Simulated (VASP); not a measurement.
# SbAs (CsCl type) (Pm-3m) in VASP: notebook

Runs on SbAs (CsCl type). Level: PBEsol. Tasks: single point, relaxation of cell and atoms.

Everything below comes from runs of VASP 6.6.1. Logs are shortened: lines on timing, memory, paths and dates and some standing lists are left out, and cuts for length are marked.

## Step 1: The cell of the first run

Symmetry: Pm-3m, No. 221, cubic system. The conventional cell has a = 3.319 Å, b = 3.319 Å, c = 3.319 Å, α = 90.00°, β = 90.00°, γ = 90.00°. Within 3.8 Å of Sb (site symmetry m-3m) lie 8 As at 2.87 Å and 6 Sb at 3.32 Å. As (site symmetry m-3m) has 8 Sb at 2.87 Å and 6 As at 3.32 Å within 3.8 Å.

## Step 2: Single point, PBEsol

INCAR reads:

```
ALGO = Normal ; EDIFF = 1E-6
ENCUT = 520 ; GGA = PS
ISIF = 2 ; ISMEAR = -1
LASPH = True ; LCHARG = False
LREAL = False ; LWAVE = False
NBANDS = 12 ; NELM = 80
PREC = Accurate ; SIGMA = 0.05
```

KPOINTS reads:

```
k-points
0
Gamma
  13 13 13
```

POSCAR reads:

```
SbAs
1.0
    3.3193275608      0.0000000000      0.0000000000
    0.0000000000      3.3193275608      0.0000000000
    0.0000000000      0.0000000000      3.3193275608
Sb As
1 1
Direct
    0.0000000000      0.0000000000      0.0000000000
    0.5000000000      0.5000000000      0.5000000000
```

Potentials or basis: VASP PAW PBE potentials, release 64 (Sb, As).

Command:

```sh
cat potpaw_PBE.64/Sb/POTCAR potpaw_PBE.64/As/POTCAR > POTCAR
mpirun -np 1 vasp_std > vasp.out
```

OUTCAR:

```text
EDIFF = 1E-6
   ENCUT = 520
   GGA = PS
   ISIF = 2
   ISMEAR = -1
   LASPH = True
   LREAL = False
   NELM = 80
   PREC = Accurate

 ion  position               nearest neighbor table
   1  0.000  0.000  0.000-   2 2.87   2 2.87   2 2.87   2 2.87   2 2.87   2 2.87   2 2.87   2 2.87

   2  0.500  0.500  0.500-   1 2.87   1 2.87   1 2.87   1 2.87   1 2.87   1 2.87   1 2.87   1 2.87

  LATTYP: Found a simple cubic cell.
 ALAT       =     3.3193275608

  Lattice vectors:

 A1 = (   3.3193275608,   0.0000000000,   0.0000000000)
 A2 = (   0.0000000000,   3.3193275608,   0.0000000000)
 A3 = (   0.0000000000,   0.0000000000,   3.3193275608)

Analysis of symmetry for initial positions (statically):
=====================================================================
 Subroutine PRICEL returns:
 Original cell was already a primitive cell.

 Routine SETGRP: Setting up the symmetry group for a
 simple cubic supercell.

 Subroutine GETGRP returns: Found 48 space group operations
 (whereof 48 operations were pure point group operations)
 out of a pool of 48 trial point group operations.

The static configuration has the point symmetry O_h .

Analysis of symmetry for dynamics (positions and initial velocities):
=====================================================================
 Subroutine PRICEL returns:
 Original cell was already a primitive cell.

 Routine SETGRP: Setting up the symmetry group for a
 simple cubic supercell.

 Subroutine GETGRP returns: Found 48 space group operations
 (whereof 48 operations were pure point group operations)
 out of a pool of 48 trial point group operations.

The dynamic configuration has the point symmetry O_h .

 Subroutine INISYM returns: Found 48 space group operations
 (whereof 48 operations are pure point group operations),
 and found     1 'primitive' translations

----------------------------------------------------------------------------------------

                                     Primitive cell

  volume of cell :      36.5721

  direct lattice vectors                    reciprocal lattice vectors
     3.319327561  0.000000000  0.000000000     0.301265838  0.000000000  0.000000000
     0.000000000  3.319327561  0.000000000     0.000000000  0.301265838  0.000000000
     0.000000000  0.000000000  3.319327561     0.000000000  0.000000000  0.301265838

  length of vectors
     3.319327561  3.319327561  3.319327561     0.301265838  0.301265838  0.301265838

  position of ions in fractional coordinates (direct lattice)
     0.000000000  0.000000000  0.000000000
     0.500000000  0.500000000  0.500000000

  ion indices of the primitive-cell ions
   primitive index   ion index
                 1           1
                 2           2

----------------------------------------------------------------------------------------

 KPOINTS: k-points

Automatic generation of k-mesh.
 Grid dimensions read from file:
 generate k-points for:   13   13   13

 Generating k-lattice:

  Cartesian coordinates                     Fractional coordinates (reciprocal lattice)
     0.023174295  0.000000000  0.000000000     0.076923077  0.000000000  0.000000000
     0.000000000  0.023174295  0.000000000     0.000000000  0.076923077  0.000000000
     0.000000000  0.000000000  0.023174295     0.000000000  0.000000000  0.076923077

  Length of vectors
     0.023174295  0.023174295  0.023174295

  Shift w.r.t. Gamma in fractional coordinates (k-lattice)
     0.000000000  0.000000000  0.000000000

 Subroutine IBZKPT returns following result:
 ===========================================

 Found     84 irreducible k-points:

 Following reciprocal coordinates:
            Coordinates               Weight
  0.000000  0.000000  0.000000      1.000000
  0.076923  0.000000  0.000000      6.000000
  0.153846  0.000000  0.000000      6.000000
  0.230769  0.000000  0.000000      6.000000
  0.307692  0.000000  0.000000      6.000000
  0.384615  0.000000  0.000000      6.000000
[... 16 lines left out ...]
  0.307692  0.307692  0.000000     12.000000
  0.384615  0.307692  0.000000     24.000000
 [... further k-points ...]
   k-points           NKPTS =     84   k-points in BZ     NKDIM =     84   number of bands    NBANDS=     12
   number of dos      NEDOS =    301   number of ions     NIONS =      2
   total plane-waves  NPLWV =  21952
   dimension x,y,z NGX =    28 NGY =   28 NGZ =   28
   dimension x,y,z NGXF=    56 NGYF=   56 NGZF=   56
   ions per type =               1   1
   NGX,Y,Z   is equivalent  to a cutoff of  14.02, 14.02, 14.02 a.u.
   NGXF,Y,Z  is equivalent  to a cutoff of  28.05, 28.05, 28.05 a.u.
 SYSTEM =  unknown system
   PREC   = accura    normal or accurate (medium, high low for compatibility)
   ISTART =      0    job   : 0-new  1-cont  2-samecut
   ICHARG =      2    charge: 1-file 2-atom 10-const
   ISPIN  =      1    spin polarized calculation?
   LNONCOLLINEAR =      F non collinear calculations
   LSORBIT =      F    spin-orbit coupling
   LASPH  =      T    aspherical Exc in radial PAW
   ENCUT  =  520.0 eV  38.22 Ry    6.18 a.u.   6.17  6.17  6.17*2*pi/ulx,y,z
   NELM   =     80;   NELMIN=  2; NELMDL= -5     # of ELM steps
   EDIFF  = 0.1E-05   stopping-criterion for ELM
   LREAL  =      F    real-space projection
   EDIFFG = 0.1E-04   stopping-criterion for IOM
   NSW    =      0    number of steps for IOM
   IBRION =     -1    ionic relax: 0-MD 1-quasi-New 2-CG
   NFREE  =      0    steps in history (QN), initial steepest desc. (CG)
   ISIF   =      2    stress and relaxation
   ISYM   =      2    0-nonsym 1-usesym 2-fastsym
   POTIM  = 0.5000    time-step for ionic-motion
   TEBEG  =    0.0;   TEEND  =   0.0 temperature during run
   PSTRESS=    0.0 pullay stress
   NELECT =      10.0000    total number of electrons
   NUPDOWN=      -1.0000    fix difference up-down
   EMIN   =  10.00;   EMAX   =-10.00  energy-range for DOS
   EFERMI =   0.00;   METHOD = LEGACY
   ISMEAR =    -1;   SIGMA  =   0.05  broadening in eV -4-tet -1-fermi 0-gaus
   EFERMI_NEDOS =   21; number of points for ismear=-14 and -15
   IALGO  =     38    algorithm
   IMIX   =      4    mixing-type and parameters
     AMIX     =   0.40;   BMIX     =  1.00
     AMIX_MAG =   1.60;   BMIX_MAG =  1.00
  volume/ion in A,a.u.               =      18.29       123.40
  Fermi-wavevector in a.u.,A,eV,Ry     =   1.062571  2.007968 15.361761  1.129058
  Thomas-Fermi vector in A             =   2.198026
   LORBIT       =      0    0 simple, 1 ext, 2 COOP (PROOUT), +10 PAW based schemes
   GGA     = PS    functional components
   LHFCALC =     F    Hartree Fock is set to
   AEXX    =    0.0000 exact exchange contribution
   IVDW    =     0    specifies the selected vdW correction
   LEPSILON=     F    determine dielectric tensor
   LRPA    =     F    only Hartree local field effects (RPA)
 non-spin polarized calculation
  energy-cutoff  :      520.00
  volume of cell :       36.57
 maximum number of plane-waves:      1021
 NGX is ok and might be reduce to    28
   NGX = 13   NGY = 13   NGZ = 13

 number of electron      10.0000001 magnetization

 Free energy of the ion-electron system (eV)
  ---------------------------------------------------
  ext. energy  EPLUGINS =         0.00000000
  ---------------------------------------------------
  free energy    TOTEN  =        -8.76205482 eV

  energy without entropy =       -8.75449002  energy(sigma->0) =       -8.75827242

 E-fermi :  10.5457     XC(G=0): -11.5786

 val. band max:       10.4874586227   @ k =   0.3077   0.0769   0.0000
 cond. band min:      10.5559649706   @ k =   0.3846   0.2308   0.0000
 fundamental gap:      0.0685063479
 Fermi energy:        10.5456764378

 k-point     1 :       0.0000    0.0000    0.0000
  band No.  band energies     occupation
      1      -5.4108      2.00000
      2       5.5990      2.00000
      3       7.8834      2.00000
      4       7.8834      2.00000
      5       7.8834      2.00000
      6      13.3561      0.00000
      7      13.3561      0.00000
      8      18.3722      0.00000
      9      18.3722      0.00000
     10      18.3722      0.00000
     11      23.2400      0.00000
     12      23.2400      0.00000

 k-point     2 :       0.0769    0.0000    0.0000
  band No.  band energies     occupation
      1      -5.3294      2.00000
      2       5.0627      2.00000
      3       7.9708      2.00000
      4       7.9708      2.00000
      5       8.0375      2.00000
      6      13.4236      0.00000
      7      13.9284      0.00000
      8      17.9559      0.00000
      9      18.0076      0.00000
     10      18.0076      0.00000
     11      22.9895      0.00000
     12      22.9895      0.00000

 k-point     3 :       0.1538    0.0000    0.0000
  band No.  band energies     occupation
      1      -5.0857      2.00000
      2       3.8738      2.00000
      3       8.2316      2.00000
      4       8.2316      2.00000
      5       8.3495      2.00000
      6      13.6260      0.00000
      7      15.2976      0.00000
      8      17.0325      0.00000
      9      17.0699      0.00000
     10      17.0699      0.00000
     11      21.7699      0.00000
     12      22.8887      0.00000

 k-point     4 :       0.2308    0.0000    0.0000
  band No.  band energies     occupation
      1      -4.6808      2.00000
      2       2.4921      2.00000
      3       8.6609      2.00000
      4       8.6609      2.00000
      5       8.7554      2.00000
      6      13.9629      0.00000
      7      15.4023      0.00000
      8      15.8577      0.00000
      9      15.8577      0.00000
     10      17.6378      0.00000
     11      20.3142      0.00000
     12      23.1241      0.00000

 k-point     5 :       0.3077    0.0000    0.0000
  band No.  band energies     occupation
      1      -4.1180      2.00000
      2       1.1155      2.00000
      3       9.2486      2.00000
      4       9.2486      2.00000
      5       9.2733      2.00000
      6      14.1982      0.00000
      7      14.4327      0.00000
      8      14.5840      0.00000
      9      14.5840      0.00000
     10      19.0020      0.00000
     11      19.8017      0.00000
     12      23.6074      0.00000
[... 228 lines left out ...]
      1      -2.6989      2.00000
      2       0.4645      2.00000
      3       5.3301      2.00000
      4       8.4482      2.00000
      5      10.5560      0.89748
      6      12.6499      0.00000
      7      13.7296      0.00000
      8      15.3938      0.00000
      9      18.4723      0.00000
     10      20.0702      0.00000
     11      20.1696      0.00000
     12      22.5732      0.00000

 k-point    22 :       0.4615    0.2308    0.0000
  band No.  band energies     occupation
      1      -1.9396      2.00000
      2      -0.5333      2.00000
      3       6.0453      2.00000
      4       7.3509      2.00000
      5      11.1482      0.00001
      6      13.0007      0.00000
      7      13.3448      0.00000
      8      14.5714      0.00000
      9      18.8485      0.00000
     10      20.2064      0.00000
     11      20.6729      0.00000
     12      21.7537      0.00000

 k-point    23 :       0.3077    0.3077    0.0000
  band No.  band energies     occupation
      1      -2.8467      2.00000
      2       1.5016      2.00000
      3       4.0007      2.00000
      4       8.2920      2.00000
      5      10.4054      1.88593
      6      12.5885      0.00000
      7      14.3367      0.00000
      8      16.1469      0.00000
      9      19.0082      0.00000
     10      19.3345      0.00000
     11      19.7741      0.00000
     12      21.6712      0.00000

 k-point    24 :       0.3846    0.3077    0.0000
  band No.  band energies     occupation
      1      -2.1629      2.00000
      2       0.8481      2.00000
      3       4.0598      2.00000
      4       6.9621      2.00000
      5      10.9579      0.00053
      6      13.2581      0.00000
      7      13.8839      0.00000
      8      15.6666      0.00000
      9      19.0424      0.00000
     10      19.2813      0.00000
     11      20.3358      0.00000
     12      21.4011      0.00000

 [... further k-points ...]

------------------------ aborting loop because EDIFF is reached ----------------------------------------

  FORCE on cell =-STRESS in cart. coord.  units (eV):
  Direction    XX          YY          ZZ          XY          YZ          ZX
  --------------------------------------------------------------------------------------
  -------------------------------------------------------------------------------------
  Total        4.8784835      4.8784835      4.8784835      0.0000000      0.0000000      0.0000000
  in kB      213.7199628    213.7199628    213.7199628      0.0000000      0.0000000      0.0000000
  external PRESSURE =     213.7199628 kB  Pullay stress =       0.0000000 kB

 VOLUME and BASIS-vectors are now :
 -----------------------------------------------------------------------------
  energy-cutoff  :      520.00
  volume of cell :       36.57
      direct lattice vectors                 reciprocal lattice vectors
     3.319327561  0.000000000  0.000000000     0.301265838  0.000000000  0.000000000
     0.000000000  3.319327561  0.000000000     0.000000000  0.301265838  0.000000000
     0.000000000  0.000000000  3.319327561     0.000000000  0.000000000  0.301265838

 POSITION                                       TOTAL-FORCE (eV/Angst)
 -----------------------------------------------------------------------------------
      0.00000      0.00000      0.00000         0.000000      0.000000      0.000000
      1.65966      1.65966      1.65966         0.000000      0.000000      0.000000
 -----------------------------------------------------------------------------------
    total drift:                                0.000000      0.000000      0.000000

  FREE ENERGIE OF THE ION-ELECTRON SYSTEM (eV)
  ---------------------------------------------------
  free  energy   TOTEN  =        -8.7620548179 eV

  energy  without entropy=       -8.7544900190  energy(sigma->0) =       -8.75827242
```

Run time: 24 s. Hardware: 1 thread of Intel Xeon Platinum 8259CL at 2.50GHz (Skylake/Cascade Lake), shared host; peak memory 0.18 GiB.

What came out:

| Property | Result |
| --- | --- |
| Free energy | -8.7621 eV |
| Pressure | 21.4 GPa |
| Band gap on the k mesh | zero (bands 5 and 6 overlap by 4.84 eV) |

Caveat: the cell stands under pressure; the PAW data sets were made with another functional, which shifts forces and pressure a little; spin-orbit coupling is left out, which moves the levels of the heavy elements.

## Step 3: Relaxation of cell and atoms, PBEsol, target pressure 21 GPa, at which the enthalpy is minimised

INCAR reads:

```
SYSTEM = SbAs
PREC     = Accurate       ! precision mode
ENCUT    = 600            ! plane-wave cutoff, eV
EDIFF    = 1E-7           ! SCF threshold, eV
ISMEAR   = -1             ! smearing method
SIGMA    = 0.05           ! smearing width, eV
LREAL    = .False.        ! projectors in reciprocal space
LASPH    = .True.         ! aspherical terms in the spheres
NELM     = 80             ! most SCF steps
ALGO     = Normal         ! electronic algorithm
ISIF     = 3              ! what is computed and relaxed
LWAVE    = .False.        ! write WAVECAR
LCHARG   = .False.        ! write CHGCAR
GGA      = PS             ! functional
IBRION   = 2              ! ionic algorithm
NSW      = 32             ! ionic steps
EDIFFG   = -0.005         ! ionic threshold
PSTRESS  = 210.0
```

KPOINTS reads:

```
Automatic mesh
0
Gamma
  13 13 13
  0 0 0
```

POSCAR is that of step 2.

Potentials or basis: VASP PAW PBE potentials, release 64 (Sb, As).

Command:

```sh
cat potpaw_PBE.64/Sb/POTCAR potpaw_PBE.64/As/POTCAR > POTCAR
mpirun -np 1 vasp_std > vasp.out
```

It took 44 s on 1 thread of Intel Xeon Platinum 8259CL at 2.50GHz (Skylake/Cascade Lake), shared host; peak memory 0.19 GiB.

The run converged. Its results:

| Item | Value |
| --- | --- |
| Free energy | -8.7726 eV |
| Relaxed volume | 18.33 Å³/atom |
| Relaxed cell | a = 3.322 Å, b = 3.322 Å, c = 3.322 Å, α = 90.00°, β = 90.00°, γ = 90.00° |
| Space group after relaxing (to 0.1 Å) | Pm-3m (No. 221) |
| Energy change on relaxing (the run minimises the enthalpy) | -5.2 meV/atom |
| Ionic steps | 3 |
| Pressure after relaxing | 21.0 GPa |
| Band gap on the k mesh | zero (bands 5 and 6 overlap by 4.82 eV) |

The path:
```
step  energy change (eV)  largest force (eV/Å)  pressure (GPa)  volume (Å³)
   1              0.0000                0.0000           21.37        36.57
   2             -0.0291                0.0000           20.35        36.80
   3             -0.0104                0.0000           21.01        36.65
```

Final structure:
```xyz
2
Lattice="3.3217 0.0000 0.0000 0.0000 3.3217 0.0000 0.0000 0.0000 3.3217" Properties=species:S:1:pos:R:3 pbc="T T T"
Sb    0.0000    0.0000    0.0000
As    1.6609    1.6609    1.6609
```

Levels at points of the mesh, in eV from the Fermi level:
```csv
k point,band 1,band 2,band 3,band 4,band 5,band 6,band 7,band 8,band 9
"(0.00, 0.00, 0.00)",-15.93,-4.96,-2.66,-2.66,-2.66,2.82,2.82,7.80,7.80
```

Caveat: the cell is relaxed towards a set pressure, so the run minimises the enthalpy, not the energy; the PAW data sets were made with another functional, which shifts forces and pressure a little; spin-orbit coupling is left out, which moves the levels of the heavy elements.

## Step 4: Relaxation of cell and atoms, PBEsol, target pressure 21 GPa, at which the enthalpy is minimised

This run uses another cell than the first one, of 18.95 Å³/atom.

INCAR reads:

```
SYSTEM = SbAs
ALGO = Normal
EDIFF = 1E-6
EDIFFG = -0.005
ENCUT = 600
GGA = PS
IBRION = 2
ISIF = 3
ISMEAR = -1
LASPH = .True.
LCHARG = .False.
LREAL = .False.
LWAVE = .False.
NELM = 60
NSW = 60
PREC = Accurate
PSTRESS = 210.0
SIGMA = 0.05
```

KPOINTS reads:

```
k-points
0
Gamma
  13 13 13
  0 0 0
```

POSCAR reads:

```
SbAs
1.0
    3.3588721737      0.0000000000      0.0000000000
    0.0000000000      3.3588721737      0.0000000000
    0.0000000000      0.0000000000      3.3588721737
Sb As
1 1
Direct
    0.0000000000      0.0000000000      0.0000000000
    0.5000000000      0.5000000000      0.5000000000
```

Command:

```sh
cat potpaw_PBE.64/Sb/POTCAR potpaw_PBE.64/As/POTCAR > POTCAR
mpirun -np 1 vasp_std > vasp.out
```

It took 48 s on 1 thread of Intel Xeon Platinum 8259CL at 2.50GHz (Skylake/Cascade Lake), shared host; peak memory 0.2 GiB.

It converged, with:

* Free energy: -8.7720 eV
* Relaxed volume: 18.32 Å³/atom
* Relaxed cell: a = 3.322 Å, b = 3.322 Å, c = 3.322 Å, α = 90.00°, β = 90.00°, γ = 90.00°
* Space group after relaxing (to 0.1 Å): Pm-3m (No. 221)
* Energy change on relaxing (the run minimises the enthalpy): +71.4 meV/atom
* Ionic steps: 4
* Pressure after relaxing: 21.0 GPa
* Band gap on the k mesh: zero (bands 5 and 6 overlap by 4.82 eV)

The path:
```csv
step,energy change (eV),largest force (eV/Å),pressure (GPa),volume (Å³)
1,0.0000,0.0000,15.76,37.89
2,0.4771,0.0000,31.84,34.60
3,0.1397,0.0000,20.92,36.67
4,0.1428,0.0000,21.03,36.65
```

Final structure:
```
Sb As
1.0
     3.32155    0.00000    0.00000
     0.00000    3.32155    0.00000
     0.00000    0.00000    3.32155
Sb As
1 1
Direct
  0.00000 0.00000 0.00000
  0.50000 0.50000 0.50000
```

Levels at points of the mesh, in eV from the Fermi level:
| k point | band 3 | band 4 | band 5 | band 6 | band 7 | band 8 |
| --- | --- | --- | --- | --- | --- | --- |
| (0.00, 0.00, 0.00) | -2.66 | -2.66 | -2.66 | 2.82 | 2.82 | 7.81 |

Caveat: the cell is relaxed towards a set pressure, so the run minimises the enthalpy, not the energy; the PAW data sets were made with another functional, which shifts forces and pressure a little; spin-orbit coupling is left out, which moves the levels of the heavy elements.

## Step 5: The runs side by side

| task | cell | cutoff (eV) | gap on the mesh (eV) | pressure (GPa) |
| --- | --- | --- | --- | --- |
| single point | a = 3.319 Å, 2 atoms | 520 | none | 21.4 |
| relaxation of cell and atoms | relaxed to 21 GPa from a = 3.319 Å, 2 atoms | 600 | none | 21.0 |
| relaxation of cell and atoms | relaxed to 21 GPa from a = 3.359 Å, 2 atoms | 600 | none | 21.0 |

Alike in all rows: level PBEsol; potentials or basis VASP PAW PBE potentials, release 64 (Sb, As); no spin polarisation; k mesh 13 × 13 × 13; smearing fermi-dirac 0.05 eV.

Caveats: the PAW data sets were made with another functional, which shifts forces and pressure a little; spin-orbit coupling is left out, which moves the levels of the heavy elements; the cell is relaxed towards a set pressure, so the run minimises the enthalpy, not the energy (at least some runs); the cell stands under pressure (at least some runs).

Total energies depend on the potentials used, so only differences within one code and one set of settings carry meaning.
